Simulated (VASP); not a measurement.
Set up this calculation in VASP 6.6.1, as the native input.

```
Task                   : single point
Functional             : PBEsol
Potentials or basis    : VASP PAW PBE potentials, release 64 (Se, Ti_sv)
Cutoff                 : 520 eV
k mesh                 : 7 × 7 × 5
Occupations            : fermi-dirac, width 0.05 eV
Spin                   : no spin polarisation
Ladder                 : free
Further INCAR settings : ALGO = Normal; EDIFF = 1e-07; NBANDS = 26
```

The structure of TiSe lies in POSCAR:

```
TiSe
1.0
    4.1783570000      0.0000000000      0.0000000000
    0.0000000000      4.1783570000      0.0000000000
    0.0000000000      0.0000000000      5.9844230000
Se Ti
2 2
Direct
    0.0000000000      0.5000000000      0.7605560000
    0.5000000000      0.0000000000      0.2394440000
    0.0000000000      0.0000000000      0.0000000000
    0.5000000000      0.5000000000      0.0000000000
```

The cell comes from a database or a generator and needn't be the stable form of this composition.

The input as run:

INCAR

```
SYSTEM = TiSe
PREC = Accurate
ENCUT = 520
EDIFF = 1E-7
ISMEAR = -1
SIGMA = 0.05
LREAL = .FALSE.
LASPH = .TRUE.
NELM = 60
ALGO = Normal
ISIF = 2
LWAVE = .FALSE.
LCHARG = .FALSE.
GGA = PS
NBANDS = 26
```

KPOINTS

```
regular mesh
0
G
  7 7 5
  0 0 0
```

Potentials or basis: VASP PAW PBE potentials, release 64 (Se, Ti_sv).

Launch:

```console
$ cat potpaw_PBE.64/Se/POTCAR potpaw_PBE.64/Ti_sv/POTCAR > POTCAR
$ mpirun -np 1 vasp_std > vasp.out
```

It gave:

```
Pressure               : -2.7 GPa
Largest force          : 0.316 eV/Å
Band gap on the k mesh : none (metal or under the smearing width)
```

Caveat: the PAW data sets were made with another functional, which shifts forces and pressure a little; this functional lacks dispersion, which binds the layers, so the pressure and a relaxed spacing across them are unreliable.

Run time: 34 s on 1 thread of Intel(R) Xeon(R) 6975P-C (Granite Rapids), on a shared host, peak memory 0.24 GiB.
